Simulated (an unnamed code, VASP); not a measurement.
# Cross-check of AlAs between VASP and the unnamed code, part 2 of 2

Wanted: the spread between two codes on one cell, functional and k mesh. The cell is taken from a series of runs on this material, whose earlier steps may have relaxed, scaled, displaced or heated it; both programs get it as it stands.

VASP 6.6.1 and the unnamed code.

So far: Set-up; the unnamed code: zone-centre phonons, PBEsol, pair 1; VASP: zone-centre phonons, PBEsol, pair 1.

## 3. VASP: zone-centre phonons, PBEsol, pair 1 (continued)

Level of this step: PBEsol; plane waves and PAW (Al, As) (VASP).

Numbers of over 12 decimals in the logs are rounded to 6 here.

Parts of OUTCAR (step 3):

```text
ion  position               nearest neighbor table
   1  0.332  0.664  0.415-   2 2.34   2 2.35   2 2.35
   2  0.668  0.336  0.395-   1 2.34   1 2.35   1 2.35

  LATTYP: Found a base centered orthorhombic cell.
 ALAT       =     4.0264185226
 B/A-ratio  =     1.6974097914
 C/A-ratio  =     6.1344839990

 Subroutine GETGRP returns: Found  2 space group operations
 (whereof  2 operations were pure point group operations)

The static configuration has the point symmetry C_1h.

 Found     25 irreducible k-points:

   k-points           NKPTS =     25   k-points in BZ     NKDIM =     25   number of bands    NBANDS=     10

   dimension x,y,z NGX =    30 NGY =   30 NGZ =  180
   dimension x,y,z NGXF=    60 NGYF=   60 NGZF=  360

   ENCUT  =  500.0 eV  36.75 Ry    6.06 a.u.   7.34  7.23 45.03*2*pi/ulx,y,z

   NELECT =       8.0000    total number of electrons

 k-points in reciprocal lattice and weights: Automatic mesh
   0.00000000  0.00000000  0.00000000       0.012
   0.11111111 -0.00000000  0.00000000       0.049
   0.22222222 -0.00000000  0.00000000       0.049
   0.33333333 -0.00000000  0.00000000       0.049
   0.44444444 -0.00000000  0.00000000       0.049
   0.00000000  0.11111111  0.00000000       0.025
   0.11111111  0.11111111  0.00000000       0.049
   0.22222222  0.11111111  0.00000000       0.049
   0.33333333  0.11111111  0.00000000       0.049
[...]
0.00000000  0.44444444  0.00000000       0.025
   0.11111111  0.44444444  0.00000000       0.025

 average (electrostatic) potential at core
       1 -83.8425       2 -57.0164

  Total        0.4595088      1.0257774      0.0055602      0.0000000     -0.0008954      0.0000000
  in kB        2.1662718      4.8358432      0.0262123      0.0000000     -0.0042214      0.0000000
  external PRESSURE =       2.3427758 kB  Pullay stress =       0.0000000 kB

  energy-cutoff  :      500.00
  volume of cell :      339.85
      direct lattice vectors                 reciprocal lattice vectors
     4.026418523  0.000000000  0.000000000     0.248359676  0.146316863  0.000000000
    -2.013209261  3.417241112  0.000000000     0.000000000  0.292633726  0.000000000
     0.000000000  0.000000000 24.700000000     0.000000000  0.000000000  0.040485830

 POSITION                                       TOTAL-FORCE (eV/Angst)
 -----------------------------------------------------------------------------------
      0.00000      2.26957     10.23966        -0.000000     -0.001918      0.018840
      2.01321      1.14768      9.76034         0.000000      0.001918     -0.018840
 -----------------------------------------------------------------------------------
    total drift:                               -0.000000     -0.000025     -0.000026

 Eigenvectors and eigenvalues of the dynamical matrix
 ----------------------------------------------------

   1 f  =   12.702121 THz    79.809783 2PiTHz  423.697164 cm-1    52.531730 meV
             X         Y         Z           dx          dy          dz
      0.000000  2.269565 10.239656     0.000000    0.857400   -0.006051
      2.013209  1.147676  9.760344    -0.000000   -0.514602    0.003633

   2 f  =   12.691953 THz    79.745894 2PiTHz  423.357987 cm-1    52.489677 meV
             X         Y         Z           dx          dy          dz
      0.000000  2.269565 10.239656     0.857486   -0.000000    0.000000
      2.013209  1.147676  9.760344    -0.514507    0.000000   -0.000000

   3 f  =    4.316891 THz    27.123827 2PiTHz  143.995990 cm-1    17.853219 meV
             X         Y         Z           dx          dy          dz
      0.000000  2.269565 10.239656    -0.000000    0.006023    0.857451
      2.013209  1.147676  9.760344    -0.000000   -0.003678   -0.514517

   4 f/i=    0.000136 THz     0.000853 2PiTHz    0.004530 cm-1     0.000562 meV
             X         Y         Z           dx          dy          dz
      0.000000  2.269565 10.239656    -0.000000    0.036571    0.513232
      2.013209  1.147676  9.760344    -0.000000    0.060936    0.855302

   5 f/i=    0.000773 THz     0.004855 2PiTHz    0.025772 cm-1     0.003195 meV
             X         Y         Z           dx          dy          dz
      0.000000  2.269565 10.239656     0.514507    0.000000    0.000000
      2.013209  1.147676  9.760344     0.857486    0.000000    0.000000

   6 f/i=    0.000852 THz     0.005353 2PiTHz    0.028416 cm-1     0.003523 meV
             X         Y         Z           dx          dy          dz
      0.000000  2.269565 10.239656     0.000000   -0.513314    0.036521
      2.013209  1.147676  9.760344     0.000000   -0.855253    0.060966

 ELASTIC MODULI CONTR FROM IONIC RELAXATION (kBar)
 Direction    XX          YY          ZZ          XY          YZ          ZX
 --------------------------------------------------------------------------------
 XX         -89.4807     -2.6747     -8.6591      0.0000    -22.0291      0.0000
 YY          -2.6747    -98.3161     -8.9080     -0.0000     24.5374     -0.0000
 ZZ          -8.6591     -8.9080     -1.5995     -0.0000      0.0866     -0.0000
 XY           0.0000     -0.0000     -0.0000    -38.5392      0.0000    -23.8015
 YZ         -22.0291     24.5374      0.0866      0.0000    -11.8856      0.0000
 ZX           0.0000     -0.0000     -0.0000    -23.8015      0.0000    -14.6996
 --------------------------------------------------------------------------------
```

The gap is read on the k-mesh alone, so it is an upper bound where the band edges lie off the mesh. Energies printed during the response cycles are not total energies of the cell. The PAW data sets were made with PBE, which is usual practice but a small mismatch for other functionals.

## 4. Comparison

Known differences besides the potentials themselves: fixed occupations in the unnamed code, narrow Gaussian smearing in VASP; the unnamed code cuts the interaction across the vacuum, VASP repeats the sheet without a dipole correction; the data sets hold 18 valence electrons in the unnamed code (on its PAW soft_1 files) and 8 in VASP; the cutoff is 420 eV in the unnamed code and 500 eV in VASP; the unnamed code makes its cores anew for this functional, VASP keeps those of its PBE data sets. Total energies have different zeros and are not compared.

Both answers:

```
             quantity  unnamed  VASP  difference
optical mode 1 (cm⁻¹)   145.9  144.0     +1.32 %
optical mode 2 (cm⁻¹)   420.5  423.4     -0.68 %
optical mode 3 (cm⁻¹)   420.8  423.7     -0.67 %
```

Modes are paired by rising frequency, not by their patterns, so a pair may set unlike modes beside each other; they are those without the splitting of longitudinal modes. Where the cell holds vacuum, a pressure given here is an average over it and none of the material.

## 5. VASP: zone-centre phonons, PBEsol, pair 2

Second derivatives magnify differences that forces hide, and they need a tight electronic threshold.

Contents of INCAR:

```
SYSTEM = AlAs
PREC = Accurate
ENCUT = 500
EDIFF = 1E-08
NELM = 120
ISMEAR = 0
SIGMA = 0.01
LREAL = .FALSE.
ALGO = Normal
GGA = PS
NBANDS = 10
LORBIT = 11
LWAVE = .FALSE.
LCHARG = .FALSE.
ISIF = 2
IBRION = 8
LASPH = .TRUE.
GGA_COMPAT = .FALSE.
EFERMI = MIDGAP
NELMDL = -8
KPAR = 2
```

Contents of POSCAR:

```
AlAs
1.0
    3.9861543374      0.0000000000      0.0000000000
   -1.9930771687      3.4869807268      0.0000000000
    0.0000000000      0.0000000000     24.7000000000
Al As
1 1
Direct
    0.3339312819      0.6678625638      0.4140437239
    0.6660687181      0.3321374362      0.3956728753
```

Contents of KPOINTS:

```
Automatic mesh
0
Gamma
9 9 1
0 0 0
```

Potentials, in the order of the species: Al and As (PBE family, release 64).

Command:

```bash
$ mpirun -np 2 vasp_std
```

The log of the run:

```text
[banner, memory and clock lines left out]
running    2 mpi-ranks, on    1 nodes
[...]
[... a notice as in an earlier step ...]

 LDA part: xc-table for (Slater+PW92), standard interpolation
 POSCAR, INCAR and KPOINTS ok, starting setup
[...]
entering main loop
       N       E                     dE             d eps       ncg     rms          rms(c)
DAV:   1     0.427332323278E+02    0.42733E+02   -0.20284E+03   500   0.462E+02
DAV:   2    -0.451989435322E+01   -0.47253E+02   -0.43314E+02   748   0.759E+01
DAV:   3    -0.931938700153E+01   -0.47995E+01   -0.47913E+01   642   0.322E+01
DAV:   4    -0.945133531674E+01   -0.13195E+00   -0.13193E+00   834   0.668E+00
[...]
DAV:  26    -0.890603323632E+01   -0.10776E-06   -0.15185E-09   648   0.117E-04    0.325E-05
DAV:  27    -0.890603326392E+01   -0.27596E-07   -0.82956E-11   710   0.489E-05    0.625E-06
DAV:  28    -0.890603327289E+01   -0.89691E-08    0.14511E-10   704   0.304E-05
   1 F= -.89060333E+01 E0= -.89060333E+01  d E =0.000000E+00
[...]
RMM:   9    -0.460998553436E-01    0.12146E-07   -0.16021E-09   958   0.204E-04    0.361E-05
RMM:  10    -0.461000492625E-01   -0.19392E-06   -0.39714E-10  1015   0.651E-05    0.105E-05
RMM:  11    -0.461000514766E-01   -0.22141E-08   -0.16873E-09  1002   0.316E-05    0.540E-06
 first order change of Fermi-energy  -0.47949E-02
 force on displaced ion       2 direction 2 :   0.000 -12.838  -0.037
 Linear response progress:
  Degree of freedom:   6/  6
       N       E                     dE             d eps       ncg     rms          rms(c)
RMM:   1    -0.639961604842E-01   -0.63996E-01    0.81461E-02   990   0.108E+00
RMM:   2    -0.641151932534E-01   -0.11903E-03   -0.78282E-04   827   0.173E-01    0.504E-02
RMM:   3    -0.641221016916E-01   -0.69084E-05   -0.16162E-04   972   0.530E-02    0.262E-02
RMM:   4    -0.641754301183E-01   -0.53328E-04   -0.54987E-05   986   0.292E-02    0.931E-03
[...]
RMM:  10    -0.641591796701E-01    0.56849E-06   -0.28452E-08   999   0.426E-04    0.831E-05
RMM:  11    -0.641596334701E-01   -0.45380E-06   -0.27083E-08  1014   0.382E-04    0.406E-05
RMM:  12    -0.641596309776E-01    0.24925E-08   -0.50351E-09  1057   0.169E-04    0.257E-05
 first order change of Fermi-energy  -0.40372E+00
 force on displaced ion       2 direction 3 :   0.000  -0.036  -1.343
 Linear response finished
```

Parts of OUTCAR (step 5):

```text
  Total        0.5771288      0.2841858      0.0047033      0.0000000      0.0001838      0.0000000
  in kB        2.6932876      1.3262103      0.0219490      0.0000000      0.0008579      0.0000000
  external PRESSURE =       1.3471490 kB  Pullay stress =       0.0000000 kB

 POSITION                                       TOTAL-FORCE (eV/Angst)
 -----------------------------------------------------------------------------------
      0.00000      2.32882     10.22688         0.000000      0.000412      0.017465
      1.99308      1.15816      9.77312        -0.000000     -0.000412     -0.017465
 -----------------------------------------------------------------------------------
    total drift:                               -0.000000     -0.000076     -0.000032

[... 1 part as in an earlier step ...]

[... 1 further part left out ...]
```

## 6. The unnamed code: zone-centre phonons, PBEsol, pair 2

The same cell, functional and mesh now go to the unnamed code, which takes its cutoff from its data sets.

The cell is taken from a series of runs on this material, whose earlier steps may have relaxed, scaled, displaced or heated it; both programs get it as it stands.

Contents of input.yaml:

```yaml
crystal:
  lattice:
    - [3.9861543374, 0.0, 0.0]
    - [-1.9930771687, 3.4869807268, 0.0]
    - [0.0, 0.0, 24.7]
  atoms:
    - { symbol: Al, position: [0.3339312819, 0.6678625638, 0.4140437239] }
    - { symbol: As, position: [0.6660687181, 0.3321374362, 0.3956728753] }
  periodic: [true, true, false]
kpoints:
  mp_grid: { grid: [9, 9, 1] }
hamiltonian:
  xc: pbesol
  pseudopotentials: { kind: paw, paw: { folder: soft_1 }, xc_functional: pbe }
scf:
  occupations: { method: fixed }
output:
  eigenvalues: true
phonons:
  method: dfpt
```

Command:

```bash
$ dft run input.yaml --threads 4 --pin off --max-ram 16384MiB --backend cpu --events-out ev --progress --plain --runs-dir out
```

The log of the run:

```text
[...]
Crystal: 2 atoms, lattice volume = 343.321 Å³
Basis set: ecut = 420 eV, 6767 PW (Γ), exchange–correlation on 54×54×360 points (8 copies of the dense FFT grid, shifted against one another)
Bands: 13, of which v1, the nominal top of the filled ones, is band 9 counted from 1 (8 counted from 0)
Symmetry: 2 space group operations
k-points: 25 of 81 (time reversal used)
[...]
k-point 2: bands = [... 5 lower, -15.8348, -8.3101, -6.7657, -6.2568, -2.3589, -1.4483 (-1.4483°), 0.0777, 0.3239]
  k-point 24: bands = [... 5 lower, -15.2265, -9.7094, -7.6871, -5.9273, -2.4128, -0.3589 (-0.3589°), -0.1785, 0.7673]
  ° read free of the cell's end (the report's vacuum.weakly_bound_levels)
[...]
ASR residual: 1.323e-4 → 0.000e0 eV/Å²; symmetrization residual: 3.128e-6 eV/Å²
  ASR residual per site (eV/Å²): 7.32e-5 1.32e-4
  Γ frequencies (cm⁻¹): 0.00 0.00 0.00 137.58 416.65 416.93
[...]
[key lines of the parts left out:]
SCF converged after 10 iterations
Free energy (F): -5337.292779 eV
Fermi energy:    -5.258784 eV
```

Run time: 22 s. Hardware: 4 threads of Arm Neoverse V1, shared host; peak memory 0.89 GiB.

## 7. Differences

What differs besides the data sets and the points named for the pairs above, as far as they apply: the data sets hold 18 valence electrons in the unnamed code (on its PAW soft_1 files) and 8 in VASP. Total energies have different zeros and are not compared.

Compared:

| quantity | unnamed code | VASP | difference |
| --- | --- | --- | --- |
| optical mode 1 (cm⁻¹) | 137.6 | 135.6 | +1.45 % |
| optical mode 2 (cm⁻¹) | 416.6 | 419.5 | -0.68 % |
| optical mode 3 (cm⁻¹) | 416.9 | 419.8 | -0.67 % |

Modes are paired by rising frequency, not by their patterns, so a pair may set unlike modes beside each other; they are those without the splitting of longitudinal modes. Where the cell holds vacuum, a pressure given here is an average over it and none of the material.

## 8. VASP: zone-centre phonons, PBEsol, pair 3

Second derivatives magnify differences that forces hide, and they need a tight electronic threshold.

INCAR is that of step 5.

Contents of POSCAR:

```
AlAs
1.0
    4.0264185226      0.0000000000      0.0000000000
   -2.0132092613      3.4521109196      0.0000000000
    0.0000000000      0.0000000000     24.7000000000
Al As
1 1
Direct
    0.3327235720      0.6654471440      0.4140448028
    0.6672764280      0.3345528560      0.3956717964
```

KPOINTS is that of step 5.

Command:

```bash
$ mpirun -np 2 vasp_std
```

The log of the run:

```text
[... set-up lines as in an earlier step ...]
 entering main loop
       N       E                     dE             d eps       ncg     rms          rms(c)
DAV:   1     0.423410915517E+02    0.42341E+02   -0.20594E+03   500   0.467E+02
DAV:   2    -0.422140363227E+01   -0.46562E+02   -0.41758E+02   728   0.762E+01
DAV:   3    -0.931913371776E+01   -0.50977E+01   -0.50854E+01   670   0.325E+01
DAV:   4    -0.945147697959E+01   -0.13234E+00   -0.13231E+00   774   0.652E+00
[...]
DAV:  26    -0.890604308124E+01   -0.10890E-06   -0.15343E-09   662   0.120E-04    0.341E-05
DAV:  27    -0.890604310512E+01   -0.23872E-07   -0.41371E-11   742   0.490E-05    0.955E-06
DAV:  28    -0.890604311406E+01   -0.89415E-08    0.15367E-10   682   0.305E-05
   1 F= -.89060431E+01 E0= -.89060431E+01  d E =0.000000E+00
 Linear response reoptimize wavefunctions to high precision
DAV:   1    -0.890604311896E+01   -0.49002E-08    0.23205E-10   600   0.193E-05
DAV:   2    -0.890604311896E+01   -0.43201E-11    0.28430E-10   904   0.267E-06
 Linear response DOF=           6
 Linear response progress:
[...]
RMM:  11    -0.459618323205E-01   -0.27943E-07    0.60982E-10   973   0.261E-05    0.505E-06
RMM:  12    -0.459618094932E-01    0.22827E-07   -0.27481E-09   985   0.179E-05    0.190E-06
RMM:  13    -0.459618043747E-01    0.51185E-08   -0.68654E-09  1008   0.169E-05    0.217E-06
 first order change of Fermi-energy   0.13638E-03
 force on displaced ion       2 direction 2 :   0.000 -12.858   0.036
 Linear response progress:
  Degree of freedom:   6/  6
       N       E                     dE             d eps       ncg     rms          rms(c)
RMM:   1    -0.639959147462E-01   -0.63996E-01    0.81462E-02   989   0.108E+00
RMM:   2    -0.641149573101E-01   -0.11904E-03   -0.78279E-04   830   0.173E-01    0.504E-02
RMM:   3    -0.641218637243E-01   -0.69064E-05   -0.16163E-04   973   0.530E-02    0.262E-02
RMM:   4    -0.641751927580E-01   -0.53329E-04   -0.55007E-05   989   0.292E-02    0.931E-03
[...]
RMM:  10    -0.641589421370E-01    0.56841E-06   -0.28208E-08  1000   0.426E-04    0.831E-05
RMM:  11    -0.641593953411E-01   -0.45320E-06   -0.26955E-08  1013   0.381E-04    0.406E-05
RMM:  12    -0.641593939865E-01    0.13547E-08   -0.48985E-09  1056   0.168E-04    0.257E-05
 first order change of Fermi-energy  -0.40369E+00
 force on displaced ion       2 direction 3 :  -0.000   0.038  -1.344
 Linear response finished
```

Hardware: 2 MPI ranks of AMD EPYC 9R45 (Zen 5), shared host.

From OUTCAR (step 8):

```text
  Total        0.2864098      0.5744937      0.0046878      0.0000000     -0.0002807      0.0000000
  in kB        1.3365888      2.6809905      0.0218765      0.0000000     -0.0013100      0.0000000
  external PRESSURE =       1.3464852 kB  Pullay stress =       0.0000000 kB

 POSITION                                       TOTAL-FORCE (eV/Angst)
 -----------------------------------------------------------------------------------
      0.00000      2.29720     10.22691         0.000000     -0.000602      0.017380
      2.01321      1.15491      9.77309        -0.000000      0.000602     -0.017380
 -----------------------------------------------------------------------------------
    total drift:                                0.000000      0.000014      0.000011

[... 1 part as in an earlier step ...]

[... 1 further part left out ...]
```

## 9. The unnamed code: zone-centre phonons, PBEsol, pair 3

The same cell, functional and mesh now go to the unnamed code, which takes its cutoff from its data sets.

The cell is taken from a series of runs on this material, whose earlier steps may have relaxed, scaled, displaced or heated it; both programs get it as it stands.

input.yaml, the sections that differ from step 6:

```yaml
crystal:
  lattice:
    - [4.0264185226, 0.0, 0.0]
    - [-2.0132092613, 3.4521109196, 0.0]
    - [0.0, 0.0, 24.7]
  atoms:
    - { symbol: Al, position: [0.332723572, 0.665447144, 0.4140448028] }
    - { symbol: As, position: [0.667276428, 0.334552856, 0.3956717964] }
  periodic: [true, true, false]
# kpoints, hamiltonian, scf, output, phonons: as in step 6
```

Command:

```bash
$ dft run input.yaml --threads 4 --pin off --max-ram 16384MiB --backend cpu --events-out ev --progress --plain --runs-dir out
```

The log of the run:

```text
[...]
Crystal: 2 atoms, lattice volume = 343.321 Å³
Basis set: ecut = 420 eV, 6771 PW (Γ), exchange–correlation on 54×54×360 points (8 copies of the dense FFT grid, shifted against one another)
Bands: 13, of which v1, the nominal top of the filled ones, is band 9 counted from 1 (8 counted from 0)
Symmetry: 2 space group operations
k-points: 25 of 81 (time reversal used)
[...]
k-point 2: bands = [... 5 lower, -15.8252, -8.2430, -6.7539, -6.3644, -2.4493, -1.4619 (-1.4619°), 0.1175, 0.3537]
  k-point 24: bands = [... 5 lower, -15.2447, -9.7151, -7.6645, -5.9478, -2.4186, -0.2450 (-0.2450°), -0.0784, 0.8134]
  ° read free of the cell's end (the report's vacuum.weakly_bound_levels)
[...]
ASR residual: 6.054e-5 → 0.000e0 eV/Å²; symmetrization residual: 3.982e-6 eV/Å²
  ASR residual per site (eV/Å²): 6.05e-5 5.03e-5
  Γ frequencies (cm⁻¹): 0.00 0.00 0.00 137.60 416.60 416.97
[...]
[key lines of the parts left out:]
SCF converged after 10 iterations
Free energy (F): -5337.292789 eV
Fermi energy:    -5.258781 eV
```

It took 22 s on 4 threads of Arm Neoverse V1, shared host; peak memory 0.89 GiB.

## 10. Differences

What differs besides the data sets and the points named for the pairs above, as far as they apply: the data sets hold 18 valence electrons in the unnamed code (on its PAW soft_1 files) and 8 in VASP. Total energies have different zeros and are not compared.

Both answers:

```csv
quantity,unnamed code,VASP,difference
optical mode 1 (cm⁻¹),137.6,135.6,+1.45 %
optical mode 2 (cm⁻¹),416.6,419.4,-0.68 %
optical mode 3 (cm⁻¹),417.0,419.8,-0.67 %
```

Modes are paired by rising frequency, not by their patterns, so a pair may set unlike modes beside each other; they are those without the splitting of longitudinal modes. Where the cell holds vacuum, a pressure given here is an average over it and none of the material.

## 11. Outcome

```yaml
r_m_s_difference_of_the_optical_zone_centre_modes_each_program_s_sorted_by_frequency_zone_centre_phonons_pbesol_pair_1: 2.6 cm⁻¹
difference_in_optical_mode_1_zone_centre_phonons_pbesol_pair_1: +1.3 %
r_m_s_difference_of_the_optical_zone_centre_modes_each_program_s_sorted_by_frequency_zone_centre_phonons_pbesol_pair_2: 2.6 cm⁻¹
difference_in_optical_mode_1_zone_centre_phonons_pbesol_pair_2: +1.5 %
r_m_s_difference_of_the_optical_zone_centre_modes_each_program_s_sorted_by_frequency_zone_centre_phonons_pbesol_pair_3: 2.6 cm⁻¹
difference_in_optical_mode_1_zone_centre_phonons_pbesol_pair_3: +1.4 %
```

What this shows: The r.m.s. difference of the optical zone-centre modes, each program's sorted by frequency is 2.6 cm⁻¹ (zone-centre phonons, PBEsol, pair 1). The data sets hold unlike numbers of valence electrons (18 in the unnamed code and 8 in VASP), so part of the differences may come from the potentials. Among the rows given in per cent, the largest difference of the zone-centre phonons, PBEsol, pair 1 pair is in optical mode 1, +1.3 %. Among the rows given in per cent, the largest difference of the zone-centre phonons, PBEsol, pair 2 pair is in optical mode 1, +1.5 %. Among the rows given in per cent, the largest difference of the zone-centre phonons, PBEsol, pair 3 pair is in optical mode 1, +1.4 %. 3 further pairs of this series are not shown here. How closely two codes agree says nothing of how well the functional describes the real material.

[Lines on the potential files, build, host, timing and source positions are cut from VASP's logs without a mark.]

[Logs are printed without paths, hosts, clocks, repeated set-up lines and the standing remarks that a program may print on its own settings, such as how far it seeks lower states.]

[Hosts, paths, dates, database ids (printed as entryN), source tags and the programs' standing remarks are cut or masked in the printed files.]

[VASP runs that did not converge can be left out without a line of their own.]
